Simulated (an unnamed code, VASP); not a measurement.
## AlAsH4 (AlAs wire along [110], 2 atoms a period, H-terminated) in two plane-wave programs

One calculation is typed for both programs; each brings its own data sets. How far apart do they land? Of the first pair: The structure shown is the start of the unnamed-code relaxation below; VASP solves that cell, so the two are compared at the walk's first step.

Program: the unnamed code. Level of theory: plane waves, with VASP 6.6.1 beside it; PBE. Results are calculated unless marked as measured.

**1. Set-up**

The cell holds 6 atoms: 4 H, 1 Al and 1 As. Its edges and angles: a = 10.034 Å, b = 9.364 Å, c = 4.052 Å, α = 90.0°, β = 90.0°, γ = 90.0°. Vacuum lies along a and b. The structure's axis is c.

**2. The unnamed code: relaxation, PBE**

The unnamed code runs on its default PAW (the set named soft_2) files.

The two programs are compared at the cell with which this relaxation starts, whose forces are those of its first step.

input.yaml

```yaml
crystal:
  lattice:
    - [10.034, 0.0, 0.0]
    - [0.0, 9.364, 0.0]
    - [0.0, 0.0, 4.0517218562]
  atoms:
    - { symbol: H, position: [0.338847917, 0.363092695, 0.0] }
    - { symbol: Al, position: [0.429184764, 0.499989282, 0.0] }
    - { symbol: As, position: [0.571949364, 0.499989282, 0.5] }
    - { symbol: H, position: [0.661135424, 0.364836601, 0.5] }
    - { symbol: H, position: [0.661135424, 0.635141962, 0.5] }
    - { symbol: H, position: [0.338847917, 0.636885868, 0.0] }
kpoints:
  mp_grid: { grid: [1, 1, 20] }
scf:
  occupations: { method: fermi_dirac, width: 0.05 }
hamiltonian:
  xc: pbe
relax:
  cell: { fix: [a, b, alpha, beta, gamma] }
  max_steps: 60
```

Started as:

```bash
$ dft run input.yaml --threads 4 --pin off --max-ram 16384MiB --backend cpu --events-out ev --progress --plain --runs-dir out
```

Numbers of over 12 decimals in the logs are rounded to 6 here.

Output:

```text
Engine: dft, aarch64-unknown-linux-gnu
Pseudopotentials: kind: paw
Pseudopotential: H, paw, valence charge 1, recommended cutoff 420 eV (normal), H.paw
Pseudopotential: Al, paw, valence charge 3, recommended cutoff 420 eV (normal), Al.paw
Pseudopotential: As, paw, valence charge 15, recommended cutoff 420 eV (normal), As.paw
Functional definition: PBE
  parameter kappa = 0.804
  parameter beta = 0.066725
  exchange = pbe_x(kappa = kappa, mu = beta*pi^2/3)
  correlation = pbe_c(beta = beta)
Crystal: 6 atoms, lattice volume = 380.693 Å³
Basis set: ecut = 420 eV, 7427 PW (Γ), exchange–correlation on 144×128×60 points (8 copies of the dense FFT grid, shifted against one another)
Bands: 17, of which v1, the nominal top of the filled ones, is band 11 counted from 1 (10 counted from 0)
Symmetry: 4 space group operations
Space group: Pmm2 (ITA 25), of the structure as read, at distance tolerance 7.2e-5 Å
k-points: 11 of 20
Non-local potential: H, projectors of the file, l = 0: 2, l = 1: 1
Non-local potential: Al, projectors of the file, l = 0: 2, l = 1: 2, l = 2: 1
Non-local potential: As, projectors of the file, l = 0: 2, l = 1: 2, l = 2: 3, l = 3: 1
PAW form: soft (Blöchl's): semilocal exchange-correlation on the pseudo side does not see the compensation charge
PAW one-centre angular grid: H, 110 points (default); XC on 64 Gauss nodes
PAW one-centre angular grid: Al, 110 points (default); XC on 64 Gauss nodes
PAW one-centre angular grid: As, 590 points (default); XC on 64 Gauss nodes
Initial density: superposition of atomic densities (neutral atoms: chi_scale 0, normalization atom), corrected by the library's trained network
Initial wavefunctions: pseudopotential atomic-orbital guess
Functional: x = pbe(κ = 0.804, μ = 0.219515), c = pbe(β = 0.066725)
SCF iter   1: F=—  HF=-5456.472514 eV  |F-HF|=—  |Δ(HF+E_count)|=         —  Δρ=2.12e-3  dr2=5.79e-2  ethr=1.77e-3  ⟨swp⟩=6.8  Hψ=1249  notcnv=0
preconditioner: auto → Resta (q_TF=auto, 1.696 Å⁻¹)  ε∞=1.5  [insulator: Δε(μ)=4.032 eV  Ē_g=9.327 eV  σ=0.050 eV  W_gap=1.00  n_scr=30 (ndim 8)  ℏωp=6.6 eV  f_vac=0.686  D(μ)=0.00/eV (n_scr^D=0)  ε∞_Penn≈1.5  vacuum switching on, ρ_ref=6.3e-3 e/Å³]
SCF iter   2: F=—  HF=-5456.458545 eV  |F-HF|=—  |Δ(HF+E_count)|=   1.40e-2  Δρ=6.21e-4  dr2=2.80e-3  ethr=2.63e-4  ⟨swp⟩=3.4  Hψ=408  notcnv=0  defer=13
SCF iter   3: F=—  HF=-5456.461052 eV  |F-HF|=—  |Δ(HF+E_count)|=   2.51e-3  Δρ=2.95e-4  dr2=4.91e-4  ethr=1.27e-5  ⟨swp⟩=2.5  Hψ=275  notcnv=0  defer=13
SCF iter   4: F=—  HF=-5456.462589 eV  |F-HF|=—  |Δ(HF+E_count)|=   1.54e-3  Δρ=4.93e-5  dr2=1.24e-5  ethr=2.23e-6  ⟨swp⟩=2.6  Hψ=290  notcnv=0  defer=13
SCF iter   5: F=—  HF=-5456.462647 eV  |F-HF|=—  |Δ(HF+E_count)|=   5.82e-5  Δρ=1.17e-5  dr2=4.93e-7  ethr=5.62e-8  ⟨swp⟩=2.0  Hψ=337  notcnv=0  defer=13
SCF iter   6: F=-5456.462648 eV  HF=-5456.462648 eV  |F-HF|=3.19e-8  |Δ(HF+E_count)|=   7.50e-7  Δρ=4.03e-6  dr2=7.00e-8  ethr=4.55e-10  ⟨swp⟩=5.0  Hψ=634  notcnv=0
SCF 1 converged in 6 iterations: F = -5456.462648 eV  dr2 = 7.00e-8
  greatest PAW one-centre occupation: 0.999 electrons in one spin orbital (limit 2), on the As atom at site 2 (counted from 0), in its partial waves of l = 2
relax step   1: F+E_penalty+E_count = -5456.46264798 eV  Δ(F+E_penalty+E_count) = +0.000e0 eV  max|allowed force component| = 7.659e-1 eV/Å  Δτ_max = 0.0000 Å  P = +0.077 GPa  Ω = 380.693 Å³  fix = [a, b, alpha, beta, gamma]  reactions: a -0.014, b -0.212 GPa  (6 SCF iters, dr2 threshold 1.00e-7 eV, accepted)
[...]
relax step   5: F+E_penalty+E_count = -5456.66033445 eV  Δ(F+E_penalty+E_count) = -9.075e-4 eV  max|allowed force component| = 2.320e-2 eV/Å  Δτ_max = 0.0121 Å  P = +0.003 GPa  Ω = 395.431 Å³  energy of the carried Pulay correction = -2.132e-3 eV  fix = [a, b, alpha, beta, gamma]  reactions: a -0.001, b -0.011 GPa  (6 SCF iters, dr2 threshold 3.76e-8 eV, accepted)
[...]
relax step   6: F+E_penalty+E_count = -5456.66031301 eV  Δ(F+E_penalty+E_count) = +2.143e-5 eV  max|allowed force component| = 2.685e-2 eV/Å  Δτ_max = 0.0068 Å  P = -0.015 GPa  Ω = 395.760 Å³  energy of the carried Pulay correction = -2.179e-3 eV  fix = [a, b, alpha, beta, gamma]  reactions: a -0.035, b +0.012 GPa  (5 SCF iters, dr2 threshold 3.36e-8 eV, accepted)
[...]
relax step   7: F+E_penalty+E_count = -5456.66040596 eV  Δ(F+E_penalty+E_count) = -9.295e-5 eV  max|allowed force component| = 4.214e-4 eV/Å  Δτ_max = 0.0025 Å  P = -0.003 GPa  Ω = 395.638 Å³  energy of the carried Pulay correction = -2.162e-3 eV  fix = [a, b, alpha, beta, gamma]  reactions: a -0.019, b +0.010 GPa  (4 SCF iters, dr2 threshold 4.51e-8 eV, accepted)
[...]
relax step   8: F+E_penalty+E_count = -5456.66322387 eV  Δ(F+E_penalty+E_count) = -2.818e-3 eV  max|allowed force component| = 7.145e-4 eV/Å  Δτ_max = 0.0000 Å  P = +0.003 GPa  Ω = 395.638 Å³  fix = [a, b, alpha, beta, gamma]  reactions: a -0.016, b +0.013 GPa  stress off target by 1.35e-2 GPa on what of the cell is left free  SCF on the basis re-selected at this cell (its energy is not comparable with the rows above)  (6 SCF iters)
basis re-selected at this cell: Δ(F+E_penalty+E_count) = -2.818e-3 eV, ΔP = +0.007 GPa vs the last step (what re-selecting the basis moved, of the pressure what is left beyond the Pulay correction that the steps carried, after the strain that the cell walked since its last selection, with what the two solves' SCF thresholds leave and, on support functions, any second-order correction that the steps lacked; it is no m [...]
SCF converged after 6 iterations
Free energy (F): -5456.663224 eV
Harris-Foulkes:  -5456.663224 eV  (|F-HF|=1.10e-9)
Internal energy: -5456.663224 eV  (E = F + TS)
E sigma→0 (E₀):  -5456.663224 eV
Fermi energy:    -2.857627 eV
--- Per-component energies (eV) ---
  E_band       = -487.332736
  E_kinetic    = 176.774077
  E_local      = -4704.363987  (includes V_loc(G=0)·N_el)
  E_nonlocal   = -652.994540
  E_hartree    = 2310.087685
  E_xc         = -152.363622
  E_vxc        = -151.036098  (∫ρ·V_xc dr)
  E_paw        = -2305.768767  (= ΣΔE_a)
  E_vpaw       = 224.117248  (= ΣTr[D̂ρ^β])
  E_aug_tail   = -0.004744  (compensation charges beyond the density's cutoff)
  E_ewald      = -128.029327
  E_smearing   = -0.000000  (= −TS)
  E_closure    = -0.000000  (closes the sum)
  Σ components = -5456.663224   (vs F -5456.663224, Δ=0.00e0)
--- Forces (eV/Å), atoms counted from 1 ---
  atom   1  H      0.00036616     0.00046523     0.00000000
  atom   2  Al     0.00026431    -0.00000000     0.00000000
  atom   3  As     0.00038081     0.00000000     0.00000000
  atom   4  H     -0.00068811     0.00071454    -0.00000000
  atom   5  H     -0.00068811    -0.00071454    -0.00000000
  atom   6  H      0.00036616    -0.00046523     0.00000000
  max |Σ_I F_I| component: 1.23e-6 eV/Å
--- Stress (GPa, compression-positive) ---
       -0.016018      -0.000000      -0.000000
       -0.000000       0.012698       0.000000
       -0.000000       0.000000       0.013515
  P = ⅓ Tr σ = 0.0034 GPa (0.034 kbar)
--- Relaxed structure (7 steps of the walk, 7 accepted, 1 SCFs on fresh bases) ---
  F+E_penalty+E_count = -5456.66322387 eV   max|allowed force component| = 7.145e-4 eV/Å   (the final SCF, on the basis selected at the relaxed cell)
  cell:  # Å, volume = 395.6377 Å³
    - [10.034, 0, 0]
    - [0, 9.364, 0]
    - [0, 0, 4.210776]
  atoms:
    - { symbol: H, position: [0.348032, 0.349565, 0] }
    - { symbol: Al, position: [0.422466, 0.499989, 0] }
    - { symbol: As, position: [0.561290, 0.499989, 0.5] }
    - { symbol: H, position: [0.660640, 0.378138, 0.5] }
    - { symbol: H, position: [0.660640, 0.621841, 0.5] }
    - { symbol: H, position: [0.348032, 0.650413, 0] }
```

Wall time 14 s (4 threads of Arm Neoverse V1, shared host); peak memory 0.57 GiB.

Reading the cycles: dr2 is the Hartree energy of the density residual (eV), the measure of convergence; HF is the Harris–Foulkes estimate of the energy, which meets the free energy F at convergence.

**3. VASP: single point, PBE, start cell, pair 1**

The same cell, functional, mesh and smearing now go to VASP, with its own data sets.

Lines of VASP's logs that name or quote its potential files are left out.

INCAR

```
SYSTEM = AlAsH4
PREC = Accurate
ENCUT = 400
EDIFF = 1E-06
NELM = 120
ISMEAR = -1
SIGMA = 0.05
LREAL = .FALSE.
ALGO = Normal
GGA = PE
NBANDS = 12
LORBIT = 11
LWAVE = .FALSE.
LCHARG = .FALSE.
ISIF = 2
LASPH = .TRUE.
GGA_COMPAT = .FALSE.
EFERMI = MIDGAP
KPAR = 2
```

POSCAR

```
AlAsH4
1.0
   10.0340000000      0.0000000000      0.0000000000
    0.0000000000      9.3640000000      0.0000000000
    0.0000000000      0.0000000000      4.0517220000
H Al As
4 1 1
Direct
    0.3388479171      0.3630926954      0.0000000000
    0.6611354395      0.3648366083      0.5000000000
    0.6611354395      0.6351419265      0.5000000000
    0.3388479171      0.6368858394      0.0000000000
    0.4291847718      0.4999893208      0.0000000000
    0.5719493721      0.4999893208      0.5000000000
```

KPOINTS

```
Automatic mesh
0
Gamma
1 1 20
0 0 0
```

The projector-augmented-wave data sets are H, Al and As (PBE family, release 64).

Started as:

```bash
$ mpirun -np 2 vasp_std
```

Output:

```text
[banner, memory and clock lines left out]
running    2 mpi-ranks, on    1 nodes
 distrk:  each k-point on    1 cores,    2 groups
 distr:  one band on    1 cores,    1 groups

 POSCAR found type information on POSCAR H AlAs
 POSCAR found :  3 types and       6 ions
 LDA part: xc-table for (Slater+PW92), standard interpolation
 POSCAR, INCAR and KPOINTS ok, starting setup
 FFT: planning ... GRIDC
 FFT: planning ... GRID_SOFT
 FFT: planning ... GRID
 WAVECAR not read
 entering main loop
       N       E                     dE             d eps       ncg     rms          rms(c)
DAV:   1     0.447419179977E+02    0.44742E+02   -0.28793E+03   264   0.510E+02
DAV:   2    -0.157449939946E+02   -0.60487E+02   -0.58294E+02   396   0.102E+02
DAV:   3    -0.226866308357E+02   -0.69416E+01   -0.69122E+01   340   0.438E+01
DAV:   4    -0.228637899297E+02   -0.17716E+00   -0.17698E+00   376   0.819E+00
DAV:   5    -0.228657894049E+02   -0.19995E-02   -0.19993E-02   376   0.799E-01    0.694E+00
DAV:   6    -0.217783263496E+02    0.10875E+01   -0.65793E-01   316   0.440E+00    0.378E+00
DAV:   7    -0.212747446934E+02    0.50358E+00   -0.15355E+00   324   0.647E+00    0.877E-01
DAV:   8    -0.212728754145E+02    0.18693E-02   -0.13348E-01   364   0.202E+00    0.428E-01
DAV:   9    -0.212568844926E+02    0.15991E-01   -0.25638E-02   400   0.869E-01    0.166E-01
DAV:  10    -0.212593215132E+02   -0.24370E-02   -0.56558E-03   316   0.422E-01    0.924E-02
DAV:  11    -0.212610057147E+02   -0.16842E-02   -0.30651E-03   296   0.288E-01    0.819E-02
DAV:  12    -0.212643157979E+02   -0.33101E-02   -0.14953E-03   316   0.188E-01    0.302E-02
DAV:  13    -0.212652145165E+02   -0.89872E-03   -0.24232E-04   380   0.876E-02    0.212E-02
DAV:  14    -0.212661513395E+02   -0.93682E-03   -0.13603E-04   372   0.593E-02    0.680E-03
DAV:  15    -0.212663519442E+02   -0.20060E-03   -0.12622E-05   396   0.191E-02    0.525E-03
DAV:  16    -0.212666380499E+02   -0.28611E-03   -0.50041E-05   300   0.260E-02    0.236E-03
DAV:  17    -0.212666964692E+02   -0.58419E-04   -0.82543E-06   344   0.113E-02    0.133E-03
DAV:  18    -0.212667133278E+02   -0.16859E-04   -0.31310E-06   288   0.638E-03    0.366E-04
DAV:  19    -0.212667142800E+02   -0.95216E-06   -0.98498E-08   428   0.126E-03
   1 F= -.21266714E+02 E0= -.21266714E+02  d E =-.411700E-18
```

From OUTCAR (step 3):

```text
ion  position               nearest neighbor table
   1  0.339  0.363  0.000-   5 1.57
   2  0.661  0.365  0.500-   6 1.55
   3  0.661  0.635  0.500-   6 1.55
   4  0.339  0.637  0.000-   5 1.57
   5  0.429  0.500  0.000-   4 1.57   1 1.57   6 2.48   6 2.48
   6  0.572  0.500  0.500-   3 1.55   2 1.55   5 2.48   5 2.48

  LATTYP: Found a simple orthorhombic cell.
 ALAT       =     4.0517220000
 B/A-ratio  =     2.3111161131
 C/A-ratio  =     2.4764779025

 Subroutine GETGRP returns: Found  4 space group operations
 (whereof  2 operations were pure point group operations)

The static configuration has the point symmetry C_1h.
 The point group associated with its full space group is C_2v.

 Found     11 irreducible k-points:

   k-points           NKPTS =     11   k-points in BZ     NKDIM =     11   number of bands    NBANDS=     12

   dimension x,y,z NGX =    70 NGY =   64 NGZ =   28
   dimension x,y,z NGXF=   140 NGYF=  128 NGZF=   56

   ENCUT  =  400.0 eV  29.40 Ry    5.42 a.u.  16.36 15.27  6.61*2*pi/ulx,y,z

   NELECT =      12.0000    total number of electrons

 k-points in reciprocal lattice and weights: Automatic mesh
   0.00000000  0.00000000  0.00000000       0.050
   0.00000000  0.00000000  0.05000000       0.100
   0.00000000  0.00000000  0.10000000       0.100
   0.00000000  0.00000000  0.15000000       0.100
   0.00000000  0.00000000  0.20000000       0.100
   0.00000000  0.00000000  0.25000000       0.100
   0.00000000  0.00000000  0.30000000       0.100
   0.00000000  0.00000000  0.35000000       0.100
   0.00000000  0.00000000  0.40000000       0.100
   0.00000000  0.00000000  0.45000000       0.100
   0.00000000  0.00000000  0.50000000       0.050

 average (electrostatic) potential at core
       1 -38.2930       2 -41.4753       3 -41.4753       4 -38.2930       5 -82.9053
       6 -58.3319

 E-fermi :  -2.9848

 k-point     1 :       0.0000    0.0000    0.0000
  band No.  band energies     occupation
    ...
      2      -9.1714      2.00000
      3      -9.1577      2.00000
      4      -6.1974      2.00000
      5      -5.6254      2.00000
      6      -5.0301      2.00000
      7      -0.9395      0.00000
      8      -0.6188      0.00000
      9      -0.0327      0.00000
     10       0.7778      0.00000
     11       1.0132      0.00000
    ...

 k-point     2 :       0.0000    0.0000    0.0500
  band No.  band energies     occupation
    ...
      2      -9.1650      2.00000
      3      -9.1525      2.00000
      4      -6.2176      2.00000
      5      -5.6206      2.00000
      6      -5.1161      2.00000
      7      -0.8035      0.00000
      8      -0.5946      0.00000
      9      -0.0253      0.00000
     10       0.7787      0.00000
     11       1.0309      0.00000
    ...

 k-point     3 :       0.0000    0.0000    0.1000
  band No.  band energies     occupation
    ...
      2      -9.1467      2.00000
      3      -9.1371      2.00000
      4      -6.2871      2.00000
      5      -5.6064      2.00000
      6      -5.3235      2.00000
      7      -0.6386      0.00000
      8      -0.3263      0.00000
      9      -0.0038      0.00000
     10       0.7761      0.00000
     11       1.0834      0.00000
    ...

  Total       -0.1578407     -0.5549720      0.8776094      0.0000000      0.0000000      0.0000000
  in kB       -0.6642850     -2.3356433      3.6934880      0.0000000      0.0000000      0.0000000
  external PRESSURE =       0.2311865 kB  Pullay stress =       0.0000000 kB

  energy-cutoff  :      400.00
  volume of cell :      380.69
      direct lattice vectors                 reciprocal lattice vectors
    10.034000000  0.000000000  0.000000000     0.099661152  0.000000000  0.000000000
     0.000000000  9.364000000  0.000000000     0.000000000  0.106791969  0.000000000
     0.000000000  0.000000000  4.051722000     0.000000000  0.000000000  0.246808641

 POSITION                                       TOTAL-FORCE (eV/Angst)
 -----------------------------------------------------------------------------------
      3.40000      3.40000      0.00000         0.093520     -0.548128      0.000000
      6.63383      3.41633      2.02586         0.059871      0.704978      0.000000
      6.63383      5.94747      2.02586         0.059871     -0.704978      0.000000
      3.40000      5.96380      0.00000         0.093520      0.548128      0.000000
      4.30644      4.68190      0.00000        -0.321171      0.000000      0.000000
      5.73894      4.68190      2.02586         0.014390      0.000000      0.000000
 -----------------------------------------------------------------------------------
    total drift:                               -0.000023      0.000102     -0.000000

  FREE ENERGIE OF THE ION-ELECTRON SYSTEM (eV)
  ---------------------------------------------------
  free  energy   TOTEN  =       -21.2667142800 eV

  energy  without entropy=      -21.2667142800  energy(sigma->0) =      -21.26671428

 total charge
# of ion       s       p       d       tot
------------------------------------------
    1        0.559   0.007   0.000   0.565
    2        0.518   0.015   0.000   0.533
    3        0.518   0.015   0.000   0.533
    4        0.559   0.007   0.000   0.565
    5        0.415   0.428   0.000   0.843
    6        1.180   1.664   0.049   2.893
--------------------------------------------------
tot          3.749   2.135   0.049   5.934

[... 3 further parts left out ...]
```

[end of part 1 of 2]

[Lines on the potential files, build, host, timing and source positions are cut from VASP's logs without a mark.]

[Logs are printed without paths, hosts, clocks, repeated set-up lines and the standing remarks that a program may print on its own settings, such as how far it seeks lower states.]

[Hosts, paths, dates, database ids (printed as entryN), source tags and the programs' standing remarks are cut or masked in the printed files.]

[VASP runs that did not converge can be left out without a line of their own.]
